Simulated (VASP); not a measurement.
VASP runs on Y₂Ni₂Sn (space group Immm) share one base input (PBEsol GGA, plane waves, VASP's PBE PAW potentials (set 64)) and change the settings named in each case.

### INCAR
```
! general
SYSTEM  = Y2Ni2Sn
PREC    = Accurate
ENCUT   = 300
LREAL   = .FALSE.
LASPH   = .TRUE.

! electronic loop
EDIFF   = 1E-6
NELM    = 100
ALGO    = Normal
LMAXMIX = 4

! smearing
ISMEAR  = -1
SIGMA   = 0.136

! functional
GGA     = PS

! ions
ISIF    = 2

! output
LWAVE   = .FALSE.
LCHARG  = .FALSE.
```

POSCAR:
```
Y2Ni2Sn
1
   -2.1357400000     2.7978350000     4.1464200000
    2.1357400000    -2.7978350000     4.1464200000
    2.1357400000     2.7978350000    -4.1464200000
Y Ni Sn
2 2 1
Direct
  0.7032200000   0.2032200000   0.5000000000
  0.2967800000   0.7967800000   0.5000000000
  0.7118000000   0.5000000000   0.2118000000
  0.2882000000   0.5000000000   0.7882000000
  0.0000000000   0.0000000000   0.0000000000
```

### KPOINTS
```
Automatic mesh
0
Gamma
5 5 5
0 0 0
```

POTCAR, in this order: Y_sv Ni Sn_d (PBE.64 set). Program: vasp_std.

```csv
change,E(σ→0) (eV/atom),pressure (GPa),largest force (eV/Å),−TS (eV)
base run,-6.6572,-2.91,0.007,-0.2222
"GGA removed, POTCAR Y_sv Ni Sn_d (LDA.64 set)",-6.9380,-5.90,0.053,-0.2217
"GGA_COMPAT = .FALSE., LNONCOLLINEAR = .TRUE., LSORBIT = .TRUE., MAGMOM = 0.0 0.0 0.0 0.0 0.0 0.0 0.0 0.0 0.0 0.0 0.0 0.0 0.0 0.0 0.0, program vasp_ncl",-6.6913,-2.84,0.006,-0.2225
KPOINTS 4×4×4 Γ-centred mesh,-6.6565,-2.82,0.015,-0.2225
```
 Energies of different potentials or functionals have different zeros.  Unless said otherwise, spin-orbit coupling is left out, though it shifts the bands of the heavy elements here. At 300 eV the pressure can carry a Pulay error.

Left out are runs that ran out of time, are held back, or changed the cell or the kind of run, fixed moments of cells without a moment, rows past the twelfth, gaps on odd meshes, pressures of charged cells and columns that move by less than the noise.

The structure comes from a computed database's Y2Ni2Sn entry (Immm); how it stands against other phases isn't given here. The cell was not relaxed at this level.
